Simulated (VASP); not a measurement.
**PbO (Litharge): the band gap up a ladder of functionals**

Aim: the band gap of PbO (Litharge) at many levels of theory on one cell, with the cost of each. The levels: LDA, PBEsol, PBE, r2SCAN, TB-mBJ, AM05, SCAN, HSE06, B3LYP, HSEsol, PBE-EpsX, r2SCAN-EpsX, PBE + SOC, HSE06 + SOC and TB-mBJ + SOC. LASPH is on for some levels and off for others; the table marks which. The start is a cell from a database of measured crystal structures.

Program: VASP 6.6.1. Level of theory: LDA; plane waves and PAW (Pb_d, O), in the first sound run; inputs show where later runs differ. Results are calculated unless marked as measured.

The database entry behind the starting cell differs from later determinations by our own check (an axis about 0.4 % long against later determinations), so it need not match the best structure at ambient conditions.

**1. The starting structure**

The structure is tetragonal, space group P4/nmm (No. 129). The conventional cell has a = 3.990 Å, b = 3.990 Å, c = 5.010 Å, α = 90.00°, β = 90.00°, γ = 90.00°. Nearest to Pb lie 4 O at 2.33 Å. O has 4 Pb at 2.33 Å nearest. Farther neighbours and most contacts between anions are not listed.

As a file:

```
Pb O
1.0
     3.99000    0.00000    0.00000
     0.00000    3.99000    0.00000
     0.00000    0.00000    5.01000
Pb O
2 2
Direct
  0.00000 0.50000 0.24000
  0.50000 0.00000 0.76000
  0.00000 0.00000 0.00000
  0.50000 0.50000 0.00000
```

**2. Bands with LDA, k 4×4×3**

Levels along the symmetry lines show where the bands peak and cross; KPOINTS_OPT computes them in the converged potential. LDA, the lowest rung, knows the local density alone.

INCAR

```
SYSTEM = PbO
PREC = Accurate
ENCUT = 520
EDIFF = 1E-06
NELM = 100
ISMEAR = 0
SIGMA = 0.02
LREAL = .FALSE.
ALGO = Normal
GGA = CA
NBANDS = 34
LORBIT = 11
LWAVE = .FALSE.
LCHARG = .FALSE.
KPAR = 4
NCORE = 2
```

POSCAR

```
PbO
1.0
    3.9900000000      0.0000000000      0.0000000000
    0.0000000000      3.9900000000      0.0000000000
    0.0000000000      0.0000000000      5.0100000000
Pb O
2 2
Direct
    0.0000000000      0.5000000000      0.2400000000
    0.5000000000      0.0000000000      0.7600000000
    0.0000000000      0.0000000000      0.0000000000
    0.5000000000      0.5000000000      0.0000000000
```

KPOINTS

```
Automatic mesh
0
Gamma
4 4 3
0 0 0
```

KPOINTS_OPT

```
Line mode
16
Line-mode
Reciprocal
  0.00000000   0.00000000   0.00000000 GAMMA
  0.00000000   0.50000000   0.00000000 X

  0.00000000   0.50000000   0.00000000 X
  0.50000000   0.50000000   0.00000000 M

  0.50000000   0.50000000   0.00000000 M
  0.00000000   0.00000000   0.00000000 GAMMA

  0.00000000   0.00000000   0.00000000 GAMMA
  0.00000000   0.00000000   0.50000000 Z

  0.00000000   0.00000000   0.50000000 Z
  0.00000000   0.50000000   0.50000000 R

  0.00000000   0.50000000   0.50000000 R
  0.50000000   0.50000000   0.50000000 A

  0.50000000   0.50000000   0.50000000 A
  0.00000000   0.00000000   0.50000000 Z

  0.00000000   0.50000000   0.00000000 X
  0.00000000   0.50000000   0.50000000 R

  0.50000000   0.50000000   0.00000000 M
  0.50000000   0.50000000   0.50000000 A
```

Potentials, in the order of the species: Pb_d and O (PBE family, release 64).

Run with:

```sh
$ mpirun -np 8 vasp_std
```

Numbers of over 12 decimals in the logs are rounded to 6 here.

Log:

```text
[banner, memory and clock lines left out]
running    8 mpi-ranks, on    1 nodes
 distrk:  each k-point on    2 cores,    4 groups
 distr:  one band on    2 cores,    1 groups

 POSCAR found type information on POSCAR PbO
 POSCAR found :  2 types and       4 ions
|                                                                             |
|               ----> ADVICE to this user running VASP <----                  |
|                                                                             |
|     You enforced a specific xc type in the INCAR file but a different       |
|     [... a line on the potential file left out ...]
|     I HOPE YOU KNOW WHAT YOU ARE DOING!                                     |
|                                                                             |

 LDA part: xc-table for (Slater(with rela. corr.)+CA(PZ))
 , standard interpolation
 POSCAR, INCAR and KPOINTS ok, starting setup
 FFT: planning ... GRIDC
 FFT: planning ... GRID_SOFT
 FFT: planning ... GRID
 WAVECAR not read
 entering main loop
       N       E                     dE             d eps       ncg     rms          rms(c)
DAV:   1     0.457873555993E+03    0.45787E+03   -0.18881E+04   816   0.139E+03
DAV:   2     0.285473434248E+02   -0.42933E+03   -0.40190E+03   824   0.388E+02
DAV:   3    -0.260809569985E+02   -0.54628E+02   -0.52903E+02   996   0.152E+02
DAV:   4    -0.286180308052E+02   -0.25371E+01   -0.25275E+01   976   0.332E+01
DAV:   5    -0.287057217724E+02   -0.87691E-01   -0.87666E-01  1112   0.654E+00    0.114E+01
DAV:   6    -0.248080180122E+02    0.38977E+01   -0.18439E+01  1246   0.330E+01    0.557E+00
DAV:   7    -0.245484551456E+02    0.25956E+00   -0.25499E+00  1046   0.962E+00    0.239E+00
DAV:   8    -0.244812882240E+02    0.67167E-01   -0.50469E-01   958   0.372E+00    0.620E-01
DAV:   9    -0.244751086255E+02    0.61796E-02   -0.33304E-02  1288   0.132E+00    0.218E-01
DAV:  10    -0.244756697909E+02   -0.56117E-03   -0.84546E-03  1186   0.876E-01    0.815E-02
DAV:  11    -0.244753962145E+02    0.27358E-03   -0.14163E-03  1502   0.392E-01    0.328E-02
DAV:  12    -0.244753853514E+02    0.10863E-04   -0.19737E-04  1222   0.104E-01    0.946E-03
DAV:  13    -0.244753838910E+02    0.14604E-05   -0.26146E-05  1176   0.359E-02    0.263E-03
DAV:  14    -0.244753839671E+02   -0.76112E-07   -0.15039E-06   730   0.857E-03
   1 F= -.24475384E+02 E0= -.24475384E+02  d E =-.824498E-12
 Start KPOINTS_OPT (optional k-point list driver)
k-point batch [1-12\144]
       N       E                     dE             ncg
DAV:   1     0.271059301785E+04   -0.12547E+04      816
DAV:   2    -0.234652599534E+04   -0.50571E+04      840
DAV:   3    -0.297125601360E+04   -0.62473E+03      954
DAV:   4    -0.300146757086E+04   -0.30212E+02      998
DAV:   5    -0.300255230348E+04   -0.10847E+01     1168
DAV:   6    -0.300258578518E+04   -0.33482E-01     1098
DAV:   7    -0.300258634645E+04   -0.56127E-03     1168
DAV:   8    -0.300258636346E+04   -0.17014E-04      958
DAV:   9    -0.300258636361E+04   -0.14255E-06      704
[...]
k-point batch [133-144\144]
       N       E                     dE             ncg
DAV:   1     0.254145240198E+04   -0.14538E+05      816
DAV:   2    -0.237721060309E+04   -0.49187E+04      832
DAV:   3    -0.299464427923E+04   -0.61743E+03     1006
DAV:   4    -0.302256464645E+04   -0.27920E+02      992
DAV:   5    -0.302358488906E+04   -0.10202E+01     1168
DAV:   6    -0.302361880095E+04   -0.33912E-01     1100
DAV:   7    -0.302362001932E+04   -0.12184E-02     1170
DAV:   8    -0.302362002669E+04   -0.73689E-05     1012
DAV:   9    -0.302362002685E+04   -0.15230E-06      722
```

Elapsed: 36 s, on 8 MPI ranks of AMD EPYC 7R43, shared host; peak memory 1.2 GiB.

Lines that name or quote the potential files are left out of all logs, and their timing lines are given in words.

OUTCAR, selected parts (step 2):

```text
ion  position               nearest neighbor table
   1  0.000  0.500  0.240-   3 2.33   4 2.33   3 2.33   4 2.33   2 3.71   2 3.71   2 3.71   2 3.71
                             2 3.84   2 3.84   2 3.84   2 3.84
   2  0.500  0.000  0.760-   3 2.33   4 2.33   4 2.33   3 2.33   1 3.71   1 3.71   1 3.71   1 3.71
                             1 3.84   1 3.84   1 3.84   1 3.84
   3  0.000  0.000  0.000-   1 2.33   2 2.33   1 2.33   2 2.33
   4  0.500  0.500  0.000-   1 2.33   2 2.33   2 2.33   1 2.33

  LATTYP: Found a simple tetragonal cell.
 ALAT       =     3.9900000000
 C/A-ratio  =     1.2556390977

 Subroutine GETGRP returns: Found 16 space group operations
 (whereof  8 operations were pure point group operations)

The static configuration has the point symmetry D_2d.
 The point group associated with its full space group is D_4h.

 Found     12 irreducible k-points:

   k-points           NKPTS =     12   k-points in BZ     NKDIM =     12   number of bands    NBANDS=     34

   dimension x,y,z NGX =    30 NGY =   30 NGZ =   40
   dimension x,y,z NGXF=    60 NGYF=   60 NGZF=   80

   ENCUT  =  520.0 eV  38.22 Ry    6.18 a.u.   7.42  7.42  9.32*2*pi/ulx,y,z

   NELECT =      40.0000    total number of electrons

 k-points in reciprocal lattice and weights: Automatic mesh
   0.00000000  0.00000000  0.00000000       0.021
   0.25000000  0.00000000  0.00000000       0.083
   0.50000000  0.00000000  0.00000000       0.042
   0.25000000  0.25000000  0.00000000       0.083
   0.50000000  0.25000000  0.00000000       0.083
   0.50000000  0.50000000  0.00000000       0.021
   0.00000000  0.00000000  0.33333333       0.042
   0.25000000  0.00000000  0.33333333       0.167
   0.50000000  0.00000000  0.33333333       0.083
   0.25000000  0.25000000  0.33333333       0.167
   0.50000000  0.25000000  0.33333333       0.167
   0.50000000  0.50000000  0.33333333       0.042

 average (electrostatic) potential at core
       1 -91.2952       2 -91.2952       3 -69.2961       4 -69.2961

 E-fermi :   4.7714

 k-point     1 :       0.0000    0.0000    0.0000
  band No.  band energies     occupation
    ...
     16       0.4843      2.00000
     17       3.0452      2.00000
     18       3.1164      2.00000
     19       3.1164      2.00000
     20       4.6832      2.00000
     21       7.0396      0.00000
     22      10.1334      0.00000
     23      10.1903      0.00000
     24      10.1903      0.00000
     25      11.1871      0.00000
    ...

 k-point     2 :       0.2500    0.0000    0.0000
  band No.  band energies     occupation
    ...
     16       0.8519      2.00000
     17       2.2413      2.00000
     18       2.7076      2.00000
     19       2.8109      2.00000
     20       4.4882      2.00000
     21       8.1688      0.00000
     22       8.1884      0.00000
     23      10.1237      0.00000
     24      10.5088      0.00000
     25      11.0053      0.00000
    ...

 k-point     3 :       0.5000    0.0000    0.0000
  band No.  band energies     occupation
    ...
     16       1.5404      2.00000
     17       1.7590      2.00000
     18       1.7590      2.00000
     19       3.0420      2.00000
     20       3.0420      2.00000
     21       8.0094      0.00000
     22       8.0094      0.00000
     23      11.2135      0.00000
     24      11.2135      0.00000
     25      11.2400      0.00000
    ...

  Total       -1.6748993     -1.6748993     -1.5960342      0.0000000      0.0000000      0.0000000
  in kB      -33.6446300    -33.6446300    -32.0604232      0.0000000      0.0000000      0.0000000
  external PRESSURE =     -33.1165610 kB  Pullay stress =       0.0000000 kB

  energy-cutoff  :      520.00
  volume of cell :       79.76
      direct lattice vectors                 reciprocal lattice vectors
     3.990000000  0.000000000  0.000000000     0.250626566  0.000000000  0.000000000
     0.000000000  3.990000000  0.000000000     0.000000000  0.250626566  0.000000000
     0.000000000  0.000000000  5.010000000     0.000000000  0.000000000  0.199600798

 POSITION                                       TOTAL-FORCE (eV/Angst)
 -----------------------------------------------------------------------------------
      0.00000      1.99500      1.20240         0.000000     -0.000000     -0.517773
      1.99500      0.00000      3.80760        -0.000000      0.000000      0.517773
      0.00000      0.00000      0.00000         0.000000     -0.000000     -0.000000
      1.99500      1.99500      0.00000         0.000000      0.000000     -0.000000
 -----------------------------------------------------------------------------------
    total drift:                                0.000000      0.000000      0.000000

  FREE ENERGIE OF THE ION-ELECTRON SYSTEM (eV)
  ---------------------------------------------------
  free  energy   TOTEN  =       -24.4753839671 eV

  energy  without entropy=      -24.4753839671  energy(sigma->0) =      -24.47538397

 total charge
# of ion       s       p       d       tot
------------------------------------------
    1        1.363   0.625   9.877  11.865
    2        1.363   0.625   9.877  11.865
    3        1.566   3.360   0.000   4.926
    4        1.566   3.360   0.000   4.926
--------------------------------------------------
tot          5.857   7.971  19.754  33.582

[... 3 further parts left out ...]
```

Spin-orbit coupling is off here; it can split and shift levels that hold much weight on Pb by tenths of an eV or more. The PAW data sets were made with PBE, though LDA sets exist; this is a small mismatch. At this level the cell is under a tension of 3.3 GPa, so at these settings it is away from equilibrium.

Numbers from this step:

| Property | Result |
| --- | --- |
| SCF cycles | 14 |
| electrons | 40 |
| bands | 34 |
| irreducible k-points | 12 |
| symmetry operations | 16 |
| free energy (TOTEN) | -24.48 eV |
| Fermi energy | 4.771 eV |
| pressure | -3.312 GPa |
| metallic, judged on the points sampled | no |
| least gap on mesh and path | 1.093 eV |
| least direct gap on mesh and path | 2.054 eV |
| valence top at k | 0.06667, 0.06667, 0 |
| conduction bottom at k | 0.5, 0.5, 0 |
| least direct gap at k | 0.5, 0.5, 0 |

Electronic bands along the path, in eV, zero at the valence-band top; v1 is the highest filled band, c1 the lowest empty one:

```
          point     v4     v3     v2     v1    c1    c2    c3    c4
              Γ  -1.65  -1.58  -1.58  -0.01  2.34  5.44  5.50  5.50
0.53 of the way  -2.50  -2.04  -1.93  -0.27  3.40  3.55  5.42  5.86
              X  -2.94  -2.94  -1.65  -1.65  3.31  3.31  6.52  6.52
0.47 of the way  -2.22  -2.22  -1.41  -1.41  2.56  2.56  5.37  5.37
              M  -1.66  -1.66  -0.96  -0.96  1.09  1.09  5.15  5.15
0.47 of the way  -2.77  -2.74  -1.17  -0.58  2.81  3.19  4.69  5.17
              Γ  -1.65  -1.58  -1.58  -0.01  2.34  5.44  5.50  5.50
0.47 of the way  -1.67  -1.59  -1.59  -0.30  2.00  4.49  4.49  4.98
              Z  -1.69  -1.61  -1.61  -0.93  1.88  3.85  3.85  4.17
0.53 of the way  -2.36  -2.06  -1.09  -0.91  2.21  3.12  4.56  6.59
              R  -2.90  -2.90  -0.97  -0.97  3.02  3.02  6.17  6.17
0.47 of the way  -1.76  -1.76  -1.41  -1.41  3.34  3.34  4.60  4.60
              A  -2.27  -2.27  -0.96  -0.96  3.37  3.37  4.68  4.68
0.53 of the way  -2.87  -1.52  -1.21  -1.00  2.32  3.63  3.64  6.50
              Z  -1.69  -1.61  -1.61  -0.93  1.88  3.85  3.85  4.17
      jump to X  -2.94  -2.94  -1.65  -1.65  3.31  3.31  6.52  6.52
0.47 of the way  -2.92  -2.92  -1.30  -1.30  3.18  3.18  6.37  6.37
              R  -2.90  -2.90  -0.97  -0.97  3.02  3.02  6.17  6.17
      jump to M  -1.66  -1.66  -0.96  -0.96  1.09  1.09  5.15  5.15
0.47 of the way  -1.95  -1.95  -0.96  -0.96  1.84  1.84  5.42  5.42
              A  -2.27  -2.27  -0.96  -0.96  3.37  3.37  4.68  4.68
```

Of the projections kept (Pb, O), the largest for each band there, as a share of the weight inside these atoms' spheres; weight between the spheres isn't counted:

```
point       v4       v3      v2      v1       c1       c2       c3       c4
    Γ   O 0.93   O 0.91  O 0.91  O 0.62  Pb 0.82  Pb 0.95  Pb 0.65  Pb 0.65
    X   O 0.81   O 0.81  O 0.62  O 0.62  Pb 0.57  Pb 0.57  Pb 0.57  Pb 0.57
    M  Pb 0.56  Pb 0.56  O 0.97  O 0.97  Pb 0.83  Pb 0.83  Pb 0.86  Pb 0.86
    Γ   O 0.93   O 0.91  O 0.91  O 0.62  Pb 0.82  Pb 0.95  Pb 0.65  Pb 0.65
    Z   O 0.93   O 0.90  O 0.90  O 0.78  Pb 0.90  Pb 0.91  Pb 0.91  Pb 0.87
    R   O 0.82   O 0.82  O 0.70  O 0.70   O 0.59   O 0.59  Pb 0.84  Pb 0.84
```

Force by atom:

```
atom  x (eV/Å)  y (eV/Å)  z (eV/Å)   size
 Pb1     0.000     0.000    -0.518  0.518
 Pb2     0.000     0.000     0.518  0.518
  O3     0.000     0.000     0.000  0.000
  O4     0.000     0.000     0.000  0.000
```

The gap is 1.09 eV, indirect.

(Part 1 of 9 ends here.)

[Lines on the potential files, build, host, timing and source positions are cut from VASP's logs without a mark.]

[Logs are printed without paths, hosts, clocks, repeated set-up lines and the standing remarks that a program may print on its own settings, such as how far it seeks lower states.]

[Hosts, paths, dates, database ids (printed as entryN), source tags and the programs' standing remarks are cut or masked in the printed files.]

[A measured line is paired with the nearest computed mode of its activity, which favours agreement.]

[In band tables of VASP the shares of atoms and orbitals are scaled to a sum of 1 inside the atoms' spheres.]
